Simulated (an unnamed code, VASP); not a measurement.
# SnS2 in two plane-wave programs

Aim: how closely do two programs agree when they are given the same cell, functional and k mesh? The cell is taken from a series of runs on this material, whose earlier steps may have relaxed, scaled, displaced or heated it; both programs get it as it stands.

Method: plane waves, with VASP 6.6.1 beside it; PBE, in the unnamed code.

## Step 1: Starting point

The cell holds 3 atoms: 1 Sn and 2 S. Cell: a = 3.776 Å, b = 3.720 Å, c = 29.504 Å, α = 90.0°, β = 90.0°, γ = 120.5°. Vacuum lies along c.

## Step 2: unnamed code: zone-centre phonons, PBE, pair 1

The unnamed code runs on its PAW soft_1 files.

Second derivatives magnify differences that forces hide, and they need a tight electronic threshold.

input.yaml reads:

```yaml
crystal:
  lattice:
    - [3.7755052427, 0.0, 0.0]
    - [-1.8877526213, 3.205572012, 0.0]
    - [0.0, 0.0, 29.504]
  atoms:
    - { symbol: Sn, position: [0.0, 0.0, 0.3389370933] }
    - { symbol: S, position: [0.3332425567, 0.6664851134, 0.3886141092] }
    - { symbol: S, position: [0.6667574433, 0.3335148866, 0.2892600774] }
  periodic: [true, true, false]
kpoints:
  mp_grid: { grid: [9, 9, 1] }
hamiltonian:
  xc: pbe
  pseudopotentials: { kind: paw, paw: { folder: soft_1 } }
scf:
  occupations: { method: fixed }
output:
  eigenvalues: true
phonons:
  method: dfpt
```

The run is started by

```sh
dft run input.yaml --threads 4 --pin off --max-ram 16384MiB --backend cpu --events-out ev --progress --plain --runs-dir out
```

Numbers of over 12 decimals in the logs are rounded to 6 here.

Output:

```text
Warning: crystal.symmetry: narrowed to the stabiliser of the run's FFT grids — unitary ops 4 → 2. A phonons.method: dfpt run fills in the rows of the dynamical matrix that it does not solve by its symmetry operations, which is exact only for operations that map its FFT grids onto themselves: filled in by any other, the frequencies could depend on the order in which like atoms are typed, or, by more than the grids' own error, on where the crystal sits among the grids' points. Excluded: 2 operations. The run can therefore solve more perturbations, solve them on more k-points, or both, and cost more. [rest of the remark cut]
Engine: dft, aarch64-unknown-linux-gnu
Pseudopotentials: kind: paw
Pseudopotential: Sn, paw, valence charge 14, recommended cutoff 420 eV (normal), soft_1/Sn.paw
Pseudopotential: S, paw, valence charge 6, recommended cutoff 420 eV (normal), soft_1/S.paw
Functional definition: PBE
  parameter kappa = 0.804
  parameter beta = 0.066725
  exchange = pbe_x(kappa = kappa, mu = beta*pi^2/3)
  correlation = pbe_c(beta = beta)
Crystal: 3 atoms, lattice volume = 357.077 Å³
Basis set: ecut = 420 eV, 6995 PW (Γ), exchange–correlation on 54×54×400 points (8 copies of the dense FFT grid, shifted against one another)
Bands: 17, of which v1, the nominal top of the filled ones, is band 13 counted from 1 (12 counted from 0)
Symmetry: 4 space group operations
k-points: 25 of 81 (irreducible under 2 space group operations, time reversal used)
Non-local potential: Sn, projectors of the file, l = 0: 2, l = 1: 2, l = 2: 2, l = 3: 1
Non-local potential: S, projectors of the file, l = 0: 2, l = 1: 2, l = 2: 1
PAW form: soft (Blöchl's): semilocal exchange-correlation on the pseudo side does not see the compensation charge
PAW one-centre angular grid: Sn, 590 points (default); XC on 64 Gauss nodes
PAW one-centre angular grid: S, 110 points (default); XC on 64 Gauss nodes
Initial density: superposition of atomic densities (neutral atoms: chi_scale 0, normalization atom)
Initial wavefunctions: pseudopotential atomic-orbital guess
Functional: x = pbe(κ = 0.804, μ = 0.219515), c = pbe(β = 0.066725)
SCF iter   1: F=—  HF=-7830.081115 eV  |F-HF|=—  |Δ(HF+E_count)|=         —  Δρ=1.77e-2  dr2=1.85e0  ethr=3.10e-3  ⟨swp⟩=7.7  Hψ=2683  notcnv=0  defer=44
preconditioner: auto → none  [insulator: Δε(μ)=2.040 eV  Ē_g=15.486 eV  n_scr=16 (ndim 8)  ℏωp=10.0 eV  f_vac=0.764  ε∞_Penn≈1.4]
SCF iter   2: F=—  HF=-7829.633792 eV  |F-HF|=—  |Δ(HF+E_count)|=   4.47e-1  Δρ=8.48e-3  dr2=3.97e-1  ethr=3.10e-3  ⟨swp⟩=5.4  Hψ=1460  notcnv=0  defer=43
SCF iter   3: F=—  HF=-7829.549507 eV  |F-HF|=—  |Δ(HF+E_count)|=   8.43e-2  Δρ=4.24e-3  dr2=5.82e-2  ethr=1.53e-3  ⟨swp⟩=4.8  Hψ=1019  notcnv=0  defer=49
SCF iter   4: F=—  HF=-7829.545719 eV  |F-HF|=—  |Δ(HF+E_count)|=   3.79e-3  Δρ=1.65e-3  dr2=7.02e-3  ethr=2.24e-4  ⟨swp⟩=3.6  Hψ=889  notcnv=0  defer=50
SCF iter   5: F=—  HF=-7829.545673 eV  |F-HF|=—  |Δ(HF+E_count)|=   4.66e-5  Δρ=2.73e-4  dr2=1.85e-4  ethr=2.70e-5  ⟨swp⟩=4.0  Hψ=862  notcnv=0  defer=50
SCF iter   6: F=—  HF=-7829.545751 eV  |F-HF|=—  |Δ(HF+E_count)|=   7.79e-5  Δρ=4.61e-5  dr2=5.46e-6  ethr=7.10e-7  ⟨swp⟩=2.6  Hψ=834  notcnv=0  defer=50
SCF iter   7: F=—  HF=-7829.545755 eV  |F-HF|=—  |Δ(HF+E_count)|=   4.63e-6  Δρ=1.27e-5  dr2=5.65e-7  ethr=2.10e-8  ⟨swp⟩=3.3  Hψ=990  notcnv=0  defer=50
SCF iter   8: F=—  HF=-7829.545738 eV  |F-HF|=—  |Δ(HF+E_count)|=   1.69e-5  Δρ=2.95e-6  dr2=2.29e-8  ethr=2.17e-9  ⟨swp⟩=2.9  Hψ=922  notcnv=0  defer=50
SCF iter   9: F=—  HF=-7829.545738 eV  |F-HF|=—  |Δ(HF+E_count)|=  9.52e-10  Δρ=4.32e-7  dr2=6.64e-10  ethr=8.82e-11  ⟨swp⟩=3.5  Hψ=971  notcnv=0  defer=49
SCF iter  10: F=-7829.545738 eV  HF=-7829.545738 eV  |F-HF|=5.00e-11  |Δ(HF+E_count)|=  1.09e-10  Δρ=9.10e-8  dr2=2.68e-11  ethr=1.00e-12  ⟨swp⟩=26.0  Hψ=5545  notcnv=0
SCF 1 converged in 10 iterations: F = -7829.545738 eV  dr2 = 2.68e-11
  greatest PAW one-centre occupation: 0.993 electrons in one spin orbital (limit 2), on the Sn atom at site 0 (counted from 0), in its partial waves of l = 2
DFPT response loops at Γ: preconditioner auto → none (the input reference at scf.mixing.eps_inf says where Resta's filter doesn't serve); β = 0.50; Broyden in place of MSR1
SCF converged after 10 iterations
Free energy (F): -7829.545738 eV
Harris-Foulkes:  -7829.545738 eV  (|F-HF|=5.00e-11)
Internal energy: -7829.545738 eV  (E = F + TS)
E sigma→0 (E₀):  -7829.545738 eV
Fermi energy:    -6.889532 eV
--- Per-component energies (eV) ---
  E_band       = -458.957857
  E_kinetic    = 377.136612
  E_local      = -32062.301019  (includes V_loc(G=0)·N_el)
  E_nonlocal   = 214.081234
  E_hartree    = 15800.691726
  E_xc         = -301.489741
  E_vxc        = -242.923413  (∫ρ·V_xc dr)
  E_paw        = -5588.963958  (= ΣΔE_a)
  E_vpaw       = -346.335148  (= ΣTr[D̂ρ^β])
  E_aug_tail   = 0.000295  (compensation charges beyond the density's cutoff)
  E_ewald      = 13731.299113
  E_smearing   = -0.000000  (= −TS)
  E_closure    = 0.000000  (closes the sum)
  Σ components = -7829.545738   (vs F -7829.545738, Δ=0.00e0)
--- Band table (eV; the first three rows and the last of 25) ---
  k-point 0: bands = [... 9 lower, -7.4075, -7.3236, -7.0574, -6.9755, -4.6852, -3.1831, -1.6542, -1.4347]
  k-point 1: bands = [... 9 lower, -7.7810, -7.5019, -7.3922, -6.9488, -4.2480, -2.6601, -1.5205, -1.3596]
  k-point 2: bands = [... 9 lower, -8.3632, -8.2455, -7.3422, -6.9694, -4.2931, -2.2045, -0.7727, -0.7488]
  k-point 24: bands = [... 9 lower, -9.6841, -8.7134, -7.7555, -7.0190, -4.1318, -1.1121, -0.4448, -0.1663]
--- Phonons (Γ-DFPT): 9 representative perturbations + reference, on 25 of 81 k-points (Σ response iterations 40) ---
  ASR residual: 1.504e-4 → 0.000e0 eV/Å²; symmetrization residual: 6.912e-6 eV/Å²
  The last average, over the group as it would stand without the narrowing to the FFT grids, took up to 6.186e-7 eV/Å² of the zone centre's force constants
  ASR residual per site (eV/Å²): 1.50e-4 1.02e-4 1.03e-4
  Γ frequencies (cm⁻¹): 0.00 0.00 0.00 182.71 184.58 188.09 195.49 288.95 336.35
  non-analytic LO–TO correction: not included (Born effective charges unavailable; polar crystals: no LO–TO splitting at Γ)
```

The job ended after 38 s (4 threads of Arm Neoverse V2, shared host; peak memory 1 GiB).

## Step 3: VASP: zone-centre phonons, PBE, pair 1

The same cell, functional and mesh now go to VASP, with its own data sets.

Lines of VASP's logs that name or quote its potential files are left out.

INCAR reads:

```
SYSTEM = SnS2
PREC = Accurate
ENCUT = 500
EDIFF = 1E-08
NELM = 120
ISMEAR = 0
SIGMA = 0.01
LREAL = .FALSE.
ALGO = Normal
GGA = PE
NBANDS = 19
LORBIT = 11
LWAVE = .FALSE.
LCHARG = .FALSE.
ISIF = 2
IBRION = 8
LASPH = .TRUE.
GGA_COMPAT = .FALSE.
EFERMI = MIDGAP
NELMDL = -8
KPAR = 2
```

POSCAR reads:

```
SnS2
1.0
    3.7755052427      0.0000000000      0.0000000000
   -1.8877526213      3.2055720120      0.0000000000
    0.0000000000      0.0000000000     29.5040000000
Sn S
1 2
Direct
    0.0000000000      0.0000000000      0.3389370933
    0.3332425567      0.6664851134      0.3886141092
    0.6667574433      0.3335148866      0.2892600774
```

KPOINTS reads:

```
Automatic mesh
0
Gamma
9 9 1
0 0 0
```

The projector-augmented-wave data sets are Sn_d and S (PBE family, release 64).

The run is started by

```sh
mpirun -np 2 vasp_std
```

Output:

```text
[banner, memory and clock lines left out]
running    2 mpi-ranks, on    1 nodes
 distrk:  each k-point on    1 cores,    2 groups
 distr:  one band on    1 cores,    1 groups

 POSCAR found type information on POSCAR SnS
 POSCAR found :  2 types and       3 ions
 LDA part: xc-table for (Slater+PW92), standard interpolation
 POSCAR, INCAR and KPOINTS ok, starting setup
 FFT: planning ... GRIDC
 FFT: planning ... GRID_SOFT
 FFT: planning ... GRID
 WAVECAR not read
 entering main loop
       N       E                     dE             d eps       ncg     rms          rms(c)
DAV:   1     0.179802738106E+03    0.17980E+03   -0.10494E+04  1150   0.101E+03
DAV:   2     0.100428248918E+02   -0.16976E+03   -0.16569E+03  1268   0.217E+02
DAV:   3    -0.130108467886E+02   -0.23054E+02   -0.22987E+02  1182   0.915E+01
DAV:   4    -0.137214848411E+02   -0.71064E+00   -0.70937E+00  1418   0.196E+01
DAV:   5    -0.137335750662E+02   -0.12090E-01   -0.12087E-01  1496   0.244E+00
DAV:   6    -0.137338427835E+02   -0.26772E-03   -0.26772E-03  1404   0.283E-01
DAV:   7    -0.137338468308E+02   -0.40473E-05   -0.40473E-05  1503   0.371E-02
DAV:   8    -0.137338469467E+02   -0.11595E-06   -0.11590E-06  1410   0.549E-03    0.790E+00
DAV:   9    -0.132248920537E+02    0.50895E+00   -0.11562E+00  1455   0.112E+01    0.585E+00
DAV:  10    -0.132145785624E+02    0.10313E-01   -0.45166E-01  1222   0.436E+00    0.927E-01
DAV:  11    -0.132019545698E+02    0.12624E-01   -0.74267E-02  1382   0.265E+00    0.655E-01
DAV:  12    -0.132025922925E+02   -0.63772E-03   -0.48740E-03  1043   0.460E-01    0.135E-01
DAV:  13    -0.132026221218E+02   -0.29829E-04   -0.56912E-04  1313   0.234E-01    0.923E-02
DAV:  14    -0.132027081742E+02   -0.86052E-04   -0.12514E-04  1086   0.725E-02    0.234E-02
[...]
DAV:  23    -0.132028114907E+02   -0.12603E-05   -0.99689E-09  1015   0.379E-04    0.293E-04
DAV:  24    -0.132028123575E+02   -0.86682E-06   -0.13434E-08  1042   0.373E-04    0.113E-04
DAV:  25    -0.132028125882E+02   -0.23075E-06   -0.85403E-10  1108   0.181E-04    0.648E-05
DAV:  26    -0.132028127328E+02   -0.14460E-06   -0.37949E-10  1051   0.108E-04    0.394E-05
DAV:  27    -0.132028128010E+02   -0.68105E-07   -0.50245E-11  1073   0.697E-05    0.276E-05
DAV:  28    -0.132028128360E+02   -0.35050E-07   -0.91531E-12  1033   0.539E-05    0.103E-05
DAV:  29    -0.132028128473E+02   -0.11325E-07    0.21669E-10   984   0.412E-05    0.701E-06
DAV:  30    -0.132028128489E+02   -0.15912E-08    0.28029E-10   885   0.166E-05
   1 F= -.13202813E+02 E0= -.13202813E+02  d E =0.000000E+00
 Linear response reoptimize wavefunctions to high precision
DAV:   1    -0.132028128499E+02   -0.93769E-09    0.27803E-10   904   0.107E-05
DAV:   2    -0.132028128498E+02    0.16371E-10    0.27811E-10   688   0.483E-06
 Linear response DOF=           6
 Linear response progress:
  Degree of freedom:   1/  6
       N       E                     dE             d eps       ncg     rms          rms(c)
RMM:   1    -0.207696663544E+00   -0.20770E+00    0.86529E-01  1138   0.137E+01
RMM:   2    -0.212939790304E+00   -0.52431E-02   -0.15158E-02  1713   0.952E-01    0.101E-01
RMM:   3    -0.212769129727E+00    0.17066E-03   -0.13719E-03  1854   0.256E-01    0.570E-02
RMM:   4    -0.212423168934E+00    0.34596E-03   -0.14963E-04  1861   0.903E-02    0.226E-02
RMM:   5    -0.212305199306E+00    0.11797E-03   -0.26296E-05  1872   0.363E-02    0.663E-03
RMM:   6    -0.212310339118E+00   -0.51398E-05   -0.31995E-06  2044   0.138E-02    0.231E-03
RMM:   7    -0.212319080313E+00   -0.87412E-05   -0.61398E-07  2028   0.506E-03    0.513E-04
RMM:   8    -0.212322871903E+00   -0.37916E-05    0.11738E-08  2119   0.216E-03    0.801E-05
RMM:   9    -0.212323623682E+00   -0.75178E-06    0.22886E-08  2076   0.886E-04    0.848E-05
RMM:  10    -0.212323439819E+00    0.18386E-06   -0.15443E-08  2160   0.397E-04    0.409E-05
RMM:  11    -0.212323574167E+00   -0.13435E-06   -0.17258E-08  2077   0.193E-04    0.179E-05
RMM:  12    -0.212323517825E+00    0.56342E-07    0.12529E-09  2059   0.108E-04    0.213E-05
RMM:  13    -0.212323448083E+00    0.69742E-07    0.22544E-08  2075   0.652E-05    0.473E-06
RMM:  14    -0.212323440695E+00    0.73881E-08    0.14346E-08  2175   0.420E-05    0.466E-06
 first order change of Fermi-energy   0.77440E-04
 force on displaced ion       1 direction 1 :  -5.000   0.000   0.000
 Linear response progress:
  Degree of freedom:   2/  6
       N       E                     dE             d eps       ncg     rms          rms(c)
RMM:   1    -0.207417990392E+00   -0.20742E+00    0.87575E-01  1138   0.138E+01
RMM:   2    -0.212689745072E+00   -0.52718E-02   -0.15412E-02  1710   0.959E-01    0.103E-01
RMM:   3    -0.212526425592E+00    0.16332E-03   -0.13813E-03  1871   0.258E-01    0.582E-02
RMM:   4    -0.212177694888E+00    0.34873E-03   -0.14580E-04  1869   0.891E-02    0.226E-02
RMM:   5    -0.212064475053E+00    0.11322E-03   -0.25469E-05  1931   0.355E-02    0.696E-03
RMM:   6    -0.212066121359E+00   -0.16463E-05   -0.30398E-06  2068   0.137E-02    0.276E-03
RMM:   7    -0.212075273183E+00   -0.91518E-05   -0.46464E-07  2056   0.520E-03    0.529E-04
RMM:   8    -0.212079258981E+00   -0.39858E-05   -0.95354E-08  2135   0.213E-03    0.204E-04
RMM:   9    -0.212080027571E+00   -0.76859E-06    0.17224E-07  2081   0.922E-04    0.816E-05
[...]
RMM:  16    -0.238627982625E+00   -0.19704E-06    0.53241E-07  1947   0.550E-05    0.110E-05
RMM:  17    -0.238628075605E+00   -0.92980E-07   -0.51983E-07  2003   0.379E-05    0.444E-06
RMM:  18    -0.238628026931E+00    0.48674E-07   -0.11623E-07  1824   0.428E-05    0.159E-06
RMM:  19    -0.238628067376E+00   -0.40446E-07   -0.48284E-07  2001   0.263E-05    0.277E-06
RMM:  20    -0.238627997722E+00    0.69654E-07   -0.23115E-07  1864   0.253E-05    0.729E-07
RMM:  21    -0.238628011540E+00   -0.13818E-07   -0.26883E-07  1855   0.202E-05    0.518E-07
RMM:  22    -0.238628016925E+00   -0.53850E-08   -0.18700E-07  1647   0.197E-05    0.165E-07
RMM:  23    -0.238628018702E+00   -0.17766E-08   -0.11784E-07  1373   0.190E-05    0.105E-07
RMM:  24    -0.238628021888E+00   -0.31862E-08   -0.62409E-08  1439   0.192E-05    0.127E-07
 first order change of Fermi-energy   0.38707E-03
 force on displaced ion       1 direction 3 :  -0.000  -0.512 -17.421
 Linear response progress:
  Degree of freedom:   4/  6
       N       E                     dE             d eps       ncg     rms          rms(c)
RMM:   1    -0.102439715504E+00   -0.10244E+00    0.15696E-02  3605   0.184E+00
RMM:   2    -0.101544613172E+00    0.89510E-03   -0.32560E-03  2817   0.364E-01    0.125E-01
RMM:   3    -0.101896783420E+00   -0.35217E-03   -0.31166E-04  2997   0.116E-01    0.572E-02
RMM:   4    -0.102260051485E+00   -0.36327E-03   -0.91297E-05  3067   0.561E-02    0.146E-02
RMM:   5    -0.102327499068E+00   -0.67448E-04   -0.84885E-06  3211   0.185E-02    0.703E-03
RMM:   6    -0.102309840511E+00    0.17659E-04   -0.11013E-06  3172   0.614E-03    0.328E-03
RMM:   7    -0.102324021624E+00   -0.14181E-04   -0.29387E-07  3171   0.270E-03    0.461E-04
RMM:   8    -0.102321865108E+00    0.21565E-05   -0.33700E-08  3376   0.830E-04    0.195E-04
RMM:   9    -0.102321167995E+00    0.69711E-06   -0.26726E-07  3299   0.296E-04    0.372E-05
RMM:  10    -0.102321692759E+00   -0.52476E-06   -0.31586E-07  3422   0.134E-04    0.261E-05
RMM:  11    -0.102321732389E+00   -0.39630E-07    0.51821E-07  3465   0.711E-05    0.125E-05
RMM:  12    -0.102321704341E+00    0.28048E-07   -0.78694E-08  3526   0.487E-05    0.231E-06
RMM:  13    -0.102321711739E+00   -0.73980E-08   -0.15998E-07  3139   0.412E-05    0.134E-06
RMM:  14    -0.102321713546E+00   -0.18070E-08   -0.97034E-08  2511   0.377E-05    0.569E-07
 first order change of Fermi-energy  -0.11285E-03
 force on displaced ion       2 direction 1 :  -3.236  -0.005  -0.000
 Linear response progress:
  Degree of freedom:   5/  6
       N       E                     dE             d eps       ncg     rms          rms(c)
RMM:   1    -0.102098489914E+00   -0.10210E+00    0.14492E-02  2203   0.185E+00
RMM:   2    -0.101137789829E+00    0.96070E-03   -0.32064E-03  1726   0.365E-01    0.125E-01
RMM:   3    -0.101507145739E+00   -0.36936E-03   -0.29902E-04  1824   0.115E-01    0.581E-02
RMM:   4    -0.101881332578E+00   -0.37419E-03   -0.90607E-05  1881   0.569E-02    0.142E-02
RMM:   5    -0.101943551744E+00   -0.62219E-04   -0.84491E-06  1970   0.184E-02    0.690E-03
RMM:   6    -0.101927232019E+00    0.16320E-04   -0.87038E-07  1942   0.567E-03    0.326E-03
RMM:   7    -0.101940963033E+00   -0.13731E-04   -0.90331E-08  1896   0.254E-03    0.411E-04
RMM:   8    -0.101939680078E+00    0.12830E-05    0.63627E-08  2077   0.790E-04    0.178E-04
RMM:   9    -0.101938891485E+00    0.78859E-06    0.12656E-07  2023   0.290E-04    0.455E-05
RMM:  10    -0.101939437881E+00   -0.54640E-06   -0.47418E-07  2050   0.137E-04    0.250E-05
RMM:  11    -0.101939496039E+00   -0.58158E-07    0.49574E-07  2129   0.742E-05    0.106E-05
RMM:  12    -0.101939456686E+00    0.39354E-07    0.30618E-08  2048   0.540E-05    0.325E-06
RMM:  13    -0.101939496504E+00   -0.39818E-07   -0.82553E-08  2072   0.465E-05    0.215E-06
RMM:  14    -0.101939490870E+00    0.56335E-08   -0.72328E-09  1899   0.498E-05    0.283E-06
 first order change of Fermi-energy  -0.27286E+00
 force on displaced ion       2 direction 2 :  -0.000  -3.501  -0.189
 Linear response progress:
  Degree of freedom:   6/  6
       N       E                     dE             d eps       ncg     rms          rms(c)
RMM:   1    -0.142043502035E+00   -0.14204E+00    0.25477E-03  2216   0.192E+00
RMM:   2    -0.139002114615E+00    0.30414E-02   -0.32048E-03  1820   0.339E-01    0.172E-01
RMM:   3    -0.138825146943E+00    0.17697E-03   -0.36730E-04  1873   0.113E-01    0.708E-02
RMM:   4    -0.138817404348E+00    0.77426E-05   -0.89459E-05  1926   0.536E-02    0.341E-02
RMM:   5    -0.138835418222E+00   -0.18014E-04   -0.24605E-05  1891   0.270E-02    0.127E-02
RMM:   6    -0.138822882298E+00    0.12536E-04   -0.34489E-06  1998   0.993E-03    0.452E-03
RMM:   7    -0.138814375026E+00    0.85073E-05   -0.80144E-07  1885   0.453E-03    0.930E-04
RMM:   8    -0.138817567018E+00   -0.31920E-05   -0.35152E-07  1844   0.173E-03    0.570E-04
RMM:   9    -0.138818609462E+00   -0.10424E-05   -0.35651E-07  1939   0.684E-04    0.286E-04
RMM:  10    -0.138818526247E+00    0.83215E-07   -0.23728E-07  1823   0.545E-04    0.957E-05
RMM:  11    -0.138818770925E+00   -0.24468E-06   -0.43252E-07  2068   0.290E-04    0.723E-05
RMM:  12    -0.138819456405E+00   -0.68548E-06   -0.27807E-07  1914   0.332E-04    0.703E-05
RMM:  13    -0.138819768051E+00   -0.31165E-06   -0.50206E-07  1970   0.186E-04    0.213E-05
RMM:  14    -0.138819911278E+00   -0.14323E-06   -0.74953E-08  1889   0.135E-04    0.146E-05
RMM:  15    -0.138820030869E+00   -0.11959E-06   -0.60155E-07  2060   0.912E-05    0.732E-06
RMM:  16    -0.138820054407E+00   -0.23538E-07   -0.24304E-07  2004   0.601E-05    0.440E-06
RMM:  17    -0.138820067063E+00   -0.12657E-07   -0.30119E-07  1906   0.626E-05    0.344E-06
RMM:  18    -0.138820077318E+00   -0.10254E-07   -0.18217E-07  1969   0.459E-05    0.172E-06
RMM:  19    -0.138820074747E+00    0.25710E-08   -0.28383E-07  1866   0.413E-05    0.931E-07
RMM:  20    -0.138820077498E+00   -0.27512E-08   -0.24934E-07  1975   0.374E-05    0.478E-07
RMM:  21    -0.138820076231E+00    0.12674E-08   -0.24333E-07  1875   0.348E-05    0.261E-07
RMM:  22    -0.138820075774E+00    0.45647E-09   -0.22924E-07  1657   0.328E-05    0.159E-07
RMM:  23    -0.138820074644E+00    0.11299E-08   -0.23796E-07  1666   0.326E-05    0.134E-07
RMM:  24    -0.138820074004E+00    0.64041E-09   -0.23412E-07  1507   0.323E-05    0.670E-08
 first order change of Fermi-energy   0.65406E-01
 force on displaced ion       2 direction 3 :  -0.000  -0.196  -9.255
 Linear response finished
```

(Part 1 of 3 ends here.)

[Lines on the potential files, build, host, timing and source positions are cut from VASP's logs without a mark.]

[Logs are printed without paths, hosts, clocks, repeated set-up lines and the standing remarks that a program may print on its own settings, such as how far it seeks lower states.]

[Hosts, paths, dates, database ids (printed as entryN), source tags and the programs' standing remarks are cut or masked in the printed files.]

[VASP runs that did not converge can be left out without a line of their own.]
